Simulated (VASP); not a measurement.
# Al(110)-(2x1)-Sn surface alloy in VASP

How does Al(110)-(2x1)-Sn surface alloy behave as a surface?

Method: LDA; plane waves and PAW (Al, Sn), in VASP 6.6.1.

## 1. The structure

The cell holds 10 atoms: 9 Al and 1 Sn. Its edges and angles: a = 4.050 Å, b = 5.728 Å, c = 23.316 Å, α = 90.0°, β = 90.0°, γ = 90.0°. Vacuum lies along c.

Coordinates:

```cif
data_structure
_symmetry_space_group_name_H-M 'P 1'
_symmetry_Int_Tables_number 1
_cell_length_a 4.0500
_cell_length_b 5.7276
_cell_length_c 23.3156
_cell_angle_alpha 90.000
_cell_angle_beta 90.000
_cell_angle_gamma 90.000
_cell_volume 540.84
loop_
_atom_site_label
_atom_site_type_symbol
_atom_site_fract_x
_atom_site_fract_y
_atom_site_fract_z
_atom_site_occupancy
Al1 Al 0.00000 0.00000 0.36456 1
Al2 Al 0.00000 0.50000 0.36456 1
Al3 Al 0.50000 0.25000 0.42598 1
Al4 Al 0.50000 0.75000 0.42598 1
Al5 Al 0.00000 0.00000 0.48739 1
Al6 Al 0.00000 0.50000 0.48739 1
Al7 Al 0.50000 0.25000 0.54880 1
Al8 Al 0.50000 0.75000 0.54880 1
Al9 Al 0.00000 0.00000 0.61022 1
Sn10 Sn 0.00000 0.50000 0.63544 1
```

## 2. Relaxing the slab

All atoms relax at the fixed cell.

Contents of INCAR:

```
SYSTEM = Al9Sn
PREC = Normal
ENCUT = 300
EDIFF = 1E-05
NELM = 120
ISMEAR = -1
SIGMA = 0.1
LREAL = .FALSE.
ALGO = Fast
GGA = CA
NBANDS = 25
LORBIT = 11
LWAVE = .FALSE.
LCHARG = .FALSE.
KPAR = 4
IBRION = 2
NSW = 40
ISIF = 2
EDIFFG = -0.03
POTIM = 0.4
MAXMIX = 40
IDIPOL = 3
LDIPOL = .TRUE.
DIPOL = 0.5 0.5 0.49
```

Contents of POSCAR:

```
Al9Sn
1.0
    4.0500000000      0.0000000000      0.0000000000
    0.0000000000      5.7275649276      0.0000000000
    0.0000000000      0.0000000000     23.3155649276
Al Sn
9 1
Direct
    0.0000000000      0.0000000000      0.3645633304
    0.0000000000      0.5000000000      0.3645633304
    0.5000000000      0.2500000000      0.4259768641
    0.5000000000      0.7500000000      0.4259768641
    0.0000000000      0.0000000000      0.4873903977
    0.0000000000      0.5000000000      0.4873903977
    0.5000000000      0.2500000000      0.5488039314
    0.5000000000      0.7500000000      0.5488039314
    0.0000000000      0.0000000000      0.6102174651
    0.0000000000      0.5000000000      0.6354366696
```

Contents of KPOINTS:

```
Automatic mesh
0
Gamma
7 5 1
0 0 0
```

The projector-augmented-wave data sets are Al and Sn (LDA family, release 64).

The run is started by

```bash
> mpirun -np 4 vasp_std
```

Log:

```text
[banner, memory and clock lines left out]
running    4 mpi-ranks, on    1 nodes
 distrk:  each k-point on    1 cores,    4 groups
 distr:  one band on    1 cores,    1 groups

 POSCAR found type information on POSCAR AlSn
 POSCAR found :  2 types and      10 ions
 LDA part: xc-table for (Slater(with rela. corr.)+CA(PZ))
 , standard interpolation
 POSCAR, INCAR and KPOINTS ok, starting setup
 FFT: planning ... GRIDC
 FFT: planning ... GRID_SOFT
 FFT: planning ... GRID
 WAVECAR not read
 entering main loop
       N       E                     dE             d eps       ncg     rms          rms(c)
DAV:   1     0.804948569415E+02    0.80495E+02   -0.67277E+03   600   0.551E+02
DAV:   2    -0.350039748087E+02   -0.11550E+03   -0.10825E+03   846   0.124E+02
DAV:   3    -0.407205179299E+02   -0.57165E+01   -0.55546E+01   718   0.291E+01
DAV:   4    -0.409532057319E+02   -0.23269E+00   -0.23203E+00  1064   0.690E+00
DAV:   5    -0.409572565577E+02   -0.40508E-02   -0.40498E-02   944   0.800E-01    0.496E+00
RMM:   6    -0.395450869984E+02    0.14122E+01   -0.52043E+00   604   0.345E+00    0.296E+00
RMM:   7    -0.398020023072E+02   -0.25692E+00   -0.90786E-01   632   0.224E+00    0.254E+00
RMM:   8    -0.389876307146E+02    0.81437E+00   -0.20769E-01   635   0.126E+00    0.113E+00
RMM:   9    -0.389263867411E+02    0.61244E-01   -0.11424E-01   625   0.103E+00    0.297E-01
RMM:  10    -0.389226188088E+02    0.37679E-02   -0.35967E-02   679   0.555E-01    0.187E-01
RMM:  11    -0.389224905285E+02    0.12828E-03   -0.52845E-03   645   0.295E-01    0.866E-02
RMM:  12    -0.389238398011E+02   -0.13493E-02   -0.25698E-03   626   0.186E-01    0.348E-02
RMM:  13    -0.389248623471E+02   -0.10225E-02   -0.91689E-04   691   0.111E-01    0.251E-02
RMM:  14    -0.389258685233E+02   -0.10062E-02   -0.41831E-04   581   0.592E-02    0.182E-02
RMM:  15    -0.389262808803E+02   -0.41236E-03   -0.11089E-04   549   0.363E-02    0.677E-03
RMM:  16    -0.389265689304E+02   -0.28805E-03   -0.45398E-05   476   0.225E-02    0.573E-03
RMM:  17    -0.389267211765E+02   -0.15225E-03   -0.28307E-05   444   0.161E-02    0.374E-03
RMM:  18    -0.389267509955E+02   -0.29819E-04   -0.10355E-05   422   0.104E-02    0.317E-03
RMM:  19    -0.389267604867E+02   -0.94911E-05   -0.37192E-06   372   0.743E-03
   1 F= -.38926760E+02 E0= -.38833941E+02  d E =-.389268E+02
 curvature:   0.00 expect dE= 0.000E+00 dE for cont linesearch  0.000E+00
 trial: gam= 0.00000 g(F)=  0.349E-01 g(S)=  0.000E+00 ort = 0.000E+00 (trialstep = 0.100E+01)
 search vector abs. value=  0.349E-01
 bond charge predicted
       N       E                     dE             d eps       ncg     rms          rms(c)
DAV:   1    -0.389592313022E+02   -0.32480E-01   -0.17412E-01   766   0.174E+00    0.107E-01
RMM:   2    -0.389598908162E+02   -0.65951E-03   -0.10732E-02   611   0.439E-01    0.516E-02
RMM:   3    -0.389599177048E+02   -0.26889E-04   -0.32724E-03   653   0.229E-01    0.281E-02
RMM:   4    -0.389600314272E+02   -0.11372E-03   -0.56810E-04   751   0.105E-01    0.273E-02
RMM:   5    -0.389600568443E+02   -0.25417E-04   -0.58230E-05   490   0.350E-02    0.270E-02
RMM:   6    -0.389600569413E+02   -0.96961E-07   -0.94120E-06   399   0.167E-02
   2 F= -.38960057E+02 E0= -.38866776E+02  d E =-.332965E-01
[... from here on, the cycles between the ionic steps are left out ...]
   3 F= -.39040550E+02 E0= -.38947522E+02  d E =-.113789E+00
   4 F= -.39095225E+02 E0= -.39004164E+02  d E =-.168464E+00
   5 F= -.39097231E+02 E0= -.39005726E+02  d E =-.170471E+00
   6 F= -.39121186E+02 E0= -.39030525E+02  d E =-.239554E-01
   7 F= -.39159166E+02 E0= -.39073908E+02  d E =-.619350E-01
   8 F= -.39159621E+02 E0= -.39075380E+02  d E =-.623901E-01
   9 F= -.39165299E+02 E0= -.39085333E+02  d E =-.567757E-02
  10 F= -.39167298E+02 E0= -.39085900E+02  d E =-.767724E-02
  11 F= -.39169021E+02 E0= -.39087838E+02  d E =-.172271E-02
  12 F= -.39169436E+02 E0= -.39088416E+02  d E =-.213785E-02
 curvature:  -3.67 expect dE=-0.725E-03 dE for cont linesearch -0.104E-06
 trial: gam= 0.33271 g(F)=  0.198E-03 g(S)=  0.000E+00 ort = 0.413E-05 (trialstep = 0.470E+01)
 search vector abs. value=  0.267E-03
 bond charge predicted
       N       E                     dE             d eps       ncg     rms          rms(c)
DAV:   1    -0.391698228290E+02   -0.38997E-03   -0.26153E-02   628   0.734E-01    0.518E-02
RMM:   2    -0.391696481069E+02    0.17472E-03   -0.15342E-03   623   0.181E-01    0.571E-02
RMM:   3    -0.391698402068E+02   -0.19210E-03   -0.30625E-04   647   0.844E-02    0.720E-02
RMM:   4    -0.391698712227E+02   -0.31016E-04   -0.74713E-05   588   0.434E-02    0.326E-02
RMM:   5    -0.391698758728E+02   -0.46501E-05   -0.17642E-05   430   0.225E-02
  13 F= -.39169876E+02 E0= -.39089110E+02  d E =-.439602E-03
 trial-energy change:   -0.000440  1 .order   -0.000430   -0.000935    0.000075
 step:   4.3533(harm=  4.3533)  dis= 0.00982  next Energy=   -39.169869 (dE=-0.433E-03)
 reached required accuracy - stopping structural energy minimisation
```

The job ended after 83 s (4 MPI ranks of Intel Xeon Platinum 8259CL at 2.50GHz (Skylake/Cascade Lake), shared host; peak memory 0.9 GiB).

Lines that name or quote the potential files are left out of all logs, and their timing lines are given in words.

OUTCAR, selected parts (step 2):

```text
ion  position               nearest neighbor table
   1  0.000  0.000  0.365-   5 2.86   2 2.86   2 2.86   3 2.86   4 2.86   3 2.86   4 2.86
   2  0.000  0.500  0.365-   6 2.86   1 2.86   1 2.86   3 2.86   4 2.86   3 2.86   4 2.86
   3  0.500  0.250  0.426-   7 2.86   6 2.86   5 2.86   5 2.86   6 2.86   4 2.86   4 2.86   1 2.86
                             2 2.86   2 2.86   1 2.86
   4  0.500  0.750  0.426-   8 2.86   6 2.86   5 2.86   5 2.86   6 2.86   3 2.86   3 2.86   1 2.86
                             2 2.86   2 2.86   1 2.86
   5  0.000  0.000  0.487-   1 2.86   3 2.86   4 2.86   3 2.86   4 2.86   6 2.86   6 2.86   8 2.86
                             7 2.86   7 2.86   8 2.86   9 2.86
   6  0.000  0.500  0.487-   2 2.86   3 2.86   4 2.86   3 2.86   4 2.86   5 2.86   5 2.86   8 2.86
                             7 2.86   7 2.86   8 2.86  10 3.45
   7  0.500  0.250  0.549-   3 2.86   8 2.86   8 2.86   9 2.86   9 2.86   5 2.86   5 2.86   6 2.86
                             6 2.86  10 3.20  10 3.20
   8  0.500  0.750  0.549-   4 2.86   7 2.86   7 2.86   9 2.86   9 2.86   5 2.86   5 2.86   6 2.86
                             6 2.86  10 3.20  10 3.20
   9  0.000  0.000  0.610-   7 2.86   8 2.86   7 2.86   8 2.86   5 2.86  10 2.92  10 2.92
  10  0.000  0.500  0.635-   9 2.92   9 2.92   7 3.20   8 3.20   7 3.20   8 3.20   6 3.45

  LATTYP: Found a simple orthorhombic cell.
 ALAT       =     4.0500000000
 B/A-ratio  =     1.4142135624
 C/A-ratio  =     5.7569296118

 Subroutine GETGRP returns: Found  4 space group operations
 (whereof  4 operations were pure point group operations)

The static configuration has the point symmetry C_2v.

 Found     12 irreducible k-points:

   k-points           NKPTS =     12   k-points in BZ     NKDIM =     12   number of bands    NBANDS=     25

   dimension x,y,z NGX =    18 NGY =   24 NGZ =  100
   dimension x,y,z NGXF=    36 NGYF=   48 NGZF=  200

   ENCUT  =  300.0 eV  22.05 Ry    4.70 a.u.   5.72  8.09 32.93*2*pi/ulx,y,z

   NELECT =      31.0000    total number of electrons

 k-points in reciprocal lattice and weights: Automatic mesh
   0.00000000  0.00000000  0.00000000       0.029
   0.14285714  0.00000000  0.00000000       0.057
   0.28571429  0.00000000  0.00000000       0.057
   0.42857143  0.00000000  0.00000000       0.057
   0.00000000  0.20000000  0.00000000       0.057
   0.14285714  0.20000000  0.00000000       0.114
   0.28571429  0.20000000  0.00000000       0.114
   0.42857143  0.20000000  0.00000000       0.114
   0.00000000  0.40000000  0.00000000       0.057
   0.14285714  0.40000000  0.00000000       0.114
   0.28571429  0.40000000  0.00000000       0.114
   0.42857143  0.40000000  0.00000000       0.114

 dipolmoment           0.000000      0.000000      0.000918 electrons x Angstroem

 average (electrostatic) potential at core
       1 -79.1292       2 -79.1738       3 -79.1540       4 -79.1540       5 -79.0088
       6 -79.1918       7 -79.1784       8 -79.1784       9 -79.1878      10 -49.8331

 E-fermi :  -0.3702

 k-point     1 :       0.0000    0.0000    0.0000
  band No.  band energies     occupation
    ...
     10      -2.8398      2.00000
     11      -2.3220      2.00000
     12      -1.6187      1.99999
     13      -1.4370      1.99995
     14      -1.3897      1.99993
     15      -0.0399      0.07094
     16       0.2663      0.00344
     17       0.8210      0.00001
     18       0.9780      0.00000
     19       1.1519      0.00000
    ...

 k-point     2 :       0.1429    0.0000    0.0000
  band No.  band energies     occupation
    ...
     11      -2.6973      2.00000
     12      -2.1791      2.00000
     13      -1.3800      1.99992
     14      -0.5682      1.75750
     15      -0.3493      0.89608
     16      -0.1930      0.29060
     17       0.1213      0.01457
     18       0.3937      0.00096
     19       0.8365      0.00001
     20       0.9315      0.00000
    ...

 k-point     3 :       0.2857    0.0000    0.0000
  band No.  band energies     occupation
    ...
     13      -2.3604      2.00000
     14      -1.8877      2.00000
     15      -1.5053      1.99998
     16      -1.0038      1.99646
     17      -0.4783      1.49325
     18      -0.2477      0.45423
     19       0.6185      0.00010
     20       0.8053      0.00002
     21       1.4559      0.00000
     22       1.9129      0.00000
    ...

  Total       -3.3848726     -3.3013828     -0.1622721      0.0000000      0.0000000      0.0000000
  in kB      -10.0272518     -9.7799239     -0.4807102      0.0000000      0.0000000      0.0000000
  external PRESSURE =      -6.7626286 kB  Pullay stress =       0.0000000 kB

  energy-cutoff  :      300.00
  volume of cell :      540.84
      direct lattice vectors                 reciprocal lattice vectors
     4.050000000  0.000000000  0.000000000     0.246913580  0.000000000  0.000000000
     0.000000000  5.727564928  0.000000000     0.000000000  0.174594267  0.000000000
     0.000000000  0.000000000 23.315564928     0.000000000  0.000000000  0.042889804

 POSITION                                       TOTAL-FORCE (eV/Angst)
 -----------------------------------------------------------------------------------
      0.00000      0.00000      8.63376         0.000000      0.000000      0.012856
      0.00000      2.86378      8.74070         0.000000      0.000000     -0.004349
      2.02500      1.41726      9.98410         0.000000      0.011018     -0.004323
      2.02500      4.31030      9.98410        -0.000000     -0.011018     -0.004323
      0.00000      0.00000     11.34136         0.000000      0.000000      0.020914
      0.00000      2.86378     11.47989         0.000000      0.000000     -0.013909
      2.02500      1.41070     12.77290         0.000000     -0.009068      0.000268
      2.02500      4.31686     12.77290         0.000000      0.009068      0.000268
      0.00000      0.00000     14.05340         0.000000      0.000000     -0.005784
      0.00000      2.86378     14.46270         0.000000      0.000000     -0.001617
 -----------------------------------------------------------------------------------
    total drift:                               -0.000000      0.000000      0.000749

  FREE ENERGIE OF THE ION-ELECTRON SYSTEM (eV)
  ---------------------------------------------------
  free  energy   TOTEN  =       -39.1698758728 eV

  energy  without entropy=      -39.0083448703  energy(sigma->0) =      -39.08911037

 reached required accuracy - stopping structural energy minimisation

 vacuum level on the upper side and lower side of the slab         3.823         3.806

 total charge
# of ion       s       p       d       tot
------------------------------------------
    1        0.487   0.306   0.000   0.793
    2        0.487   0.309   0.000   0.796
    3        0.443   0.349   0.000   0.792
    4        0.443   0.349   0.000   0.792
    5        0.444   0.371   0.000   0.815
    6        0.443   0.354   0.000   0.797
    7        0.445   0.352   0.000   0.797
    8        0.445   0.352   0.000   0.797
    9        0.496   0.309   0.000   0.805
   10        1.513   1.476   0.112   3.101
--------------------------------------------------
tot          5.647   4.525   0.112  10.284

[... 3 further parts left out ...]
```

CONTCAR:

```
Al9Sn
   1.00000000000000
     4.0499999999999998    0.0000000000000000    0.0000000000000000
     0.0000000000000000    5.7275649275999996    0.0000000000000000
     0.0000000000000000    0.0000000000000000   23.3155649276000005
  Al              Sn
     9     1
Direct
     0.0000000000000000    0.0000000000000000    0.3703003165831514
     0.0000000000000000    0.5000000000000000    0.3748871072703172
     0.5000000000000000    0.2474456445912000    0.4282161536418725
     0.5000000000000000    0.7525543554087999    0.4282161536418725
     0.0000000000000000    0.0000000000000000    0.4864285563020184
     0.0000000000000000    0.5000000000000000    0.4923703577709113
     0.5000000000000000    0.2463005885806396    0.5478273256593647
     0.5000000000000000    0.7536994114193606    0.5478273256593647
     0.0000000000000000    0.0000000000000000    0.6027476611991619
     0.0000000000000000    0.5000000000000000    0.6203022241719678
```

This run has no spin polarisation. Its electron count is odd, so without a moment it is a metal by construction. The data set Sn keeps the semicore shell frozen, which is cheaper and a little less accurate. The run keeps the 4 symmetry operations of its start, so it cannot find a distortion of lower symmetry.

Step by step:

```tsv
step	energy less that of the first step (eV)	largest force (eV/Å)
1	0.0000	0.5714
2	-0.0333	0.5380
3	-0.1138	0.4227
4	-0.1685	0.2905
5	-0.1705	0.2357
6	-0.1944	0.1986
7	-0.2324	0.2073
8	-0.2329	0.2375
9	-0.2385	0.1750
10	-0.2405	0.0862
11	-0.2423	0.0528
12	-0.2427	0.0320
13	-0.2431	0.0209
```

The atoms that moved most (Å):

```tsv
atom	dx	dy	dz	length
Sn10	0.000	0.000	-0.353	0.353
Al2	0.000	0.000	0.241	0.241
Al9	0.000	0.000	-0.174	0.174
Al1	0.000	0.000	0.134	0.134
Al6	0.000	0.000	0.116	0.116
Al3	0.000	-0.015	0.052	0.054
Al4	0.000	0.015	0.052	0.054
Al7	0.000	-0.021	-0.023	0.031
```

The relaxed structure:

```
Al Sn
1.0
     4.05000    0.00000    0.00000
     0.00000    5.72756    0.00000
     0.00000    0.00000   23.31556
Al Sn
9 1
Cartesian
  0.0000 0.0000 8.6338
  0.0000 2.8638 8.7407
  2.0250 1.4173 9.9841
  2.0250 4.3103 9.9841
  0.0000 0.0000 11.3414
  0.0000 2.8638 11.4799
  2.0250 1.4107 12.7729
  2.0250 4.3169 12.7729
  0.0000 0.0000 14.0534
  0.0000 2.8638 14.4627
```

Numbers from this step:

| Quantity | Value |
| --- | --- |
| electronic cycles | 104 |
| electrons | 31 |
| free energy (TOTEN) | -39.17 eV |
| energy at zero smearing | -39.09 eV |
| Fermi energy | -0.3702 eV |
| metallic | yes |
| dipole moment | 0, 0, 9.18e-4 e·Å |

The run ended after 13 ionic steps, 0.243 eV below its first step, once the forces on the free atoms met EDIFFG = -0.03.

[end of part 1 of 3]

[Lines on the potential files, build, host, timing and source positions are cut from VASP's logs without a mark.]

[Logs are printed without paths, hosts, clocks, repeated set-up lines and the standing remarks that a program may print on its own settings, such as how far it seeks lower states.]

[Hosts, paths, dates, database ids (printed as entryN), source tags and the programs' standing remarks are cut or masked in the printed files.]

[Runs that stopped without an error message from VASP are left out.]

[In band tables of VASP the shares of atoms and orbitals are scaled to a sum of 1 inside the atoms' spheres.]
